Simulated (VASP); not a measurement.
A 63-atom supercell of PbTe (rock salt) holds Pb vacancy in charge state +2. It is relaxed twice, once without spin polarisation (0 μB) and once with the total moment held at 2 μB. Calculation: PBE GGA, VASP's PBE PAW potentials (set 64) (plane waves; VASP). Numerical set-up: PREC = Normal, LREAL = Auto, ISYM = 0, NELECT = 314.0, EDIFF = 1E-5, 400 eV cut-off, 1×1×1 Γ-centred mesh, Gaussian smearing of 0.050 eV, potentials Te Pb.

The cell is charged, with a uniform compensating background. The supercell is sampled at Γ alone, which is coarse: total energies, pressure and levels can be off, energies of defects by several tenths of an eV.

Task: Does either spin state lie clearly lower, and if so, by how much?

Result: Neither does: the two energies agree to 0.00 eV, so these runs give no order of the spin states. In both, the smearing leaves levels partly filled.

The cell is a supercell with a defect, built from PbTe (rock salt).
